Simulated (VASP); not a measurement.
OSZICAR of a VASP run on CsHgF3 (space group Pm-3m):

OSZICAR:
```
       N       E                     dE             d eps       ncg     rms          rms(c)
DAV:   1     0.337124806124E+03    0.33712E+03   -0.22724E+04   500   0.159E+03
DAV:   2     0.130361644855E+01   -0.33582E+03   -0.33001E+03   606   0.366E+02
DAV:   3    -0.191629452099E+02   -0.20467E+02   -0.20396E+02   577   0.969E+01
DAV:   4    -0.193359608158E+02   -0.17302E+00   -0.17287E+00   630   0.957E+00
DAV:   5    -0.193378223762E+02   -0.18616E-02   -0.18603E-02   590   0.867E-01    0.136E+01
DAV:   6    -0.163717645396E+02    0.29661E+01   -0.12643E+01   654   0.380E+01    0.101E+01
DAV:   7    -0.163902082624E+02   -0.18444E-01   -0.14460E+00   513   0.868E+00    0.682E+00
DAV:   8    -0.163595216950E+02    0.30687E-01   -0.45822E-01   551   0.560E+00    0.135E+00
DAV:   9    -0.163318398191E+02    0.27682E-01   -0.14565E-01   543   0.345E+00    0.160E-01
DAV:  10    -0.163331512234E+02   -0.13114E-02   -0.10479E-02   568   0.974E-01    0.170E-01
DAV:  11    -0.163332020503E+02   -0.50827E-04   -0.21906E-04   615   0.155E-01    0.832E-02
DAV:  12    -0.163333794254E+02   -0.17738E-03   -0.21031E-04   522   0.129E-01    0.963E-03
DAV:  13    -0.163333841871E+02   -0.47617E-05   -0.26225E-05   593   0.499E-02    0.157E-02
DAV:  14    -0.163333834436E+02    0.74344E-06   -0.27760E-06   443   0.193E-02
   1 F= -.16333383E+02 E0= -.16333383E+02  d E =-.285208E-10
```

Q: Which electronic solver shows in the log?

A: It is blocked Davidson (ALGO = Normal, or the opening steps of other solvers). The INCAR had ALGO = Normal.

Q: Can the final energy be trusted as converged?

A: The run converged. It stopped with EDIFF = 1E-6, NELM = 100 (PBE GGA, plane waves, VASP's PBE PAW potentials (set 64)).

The structure comes from a computed database's CsHgF3 entry (Pm-3m); how it stands against other phases isn't given here. The cell was not relaxed at this level. The run is one of a series of settings (SIGMA = 0.1 against the base run), some of them coarse on purpose.
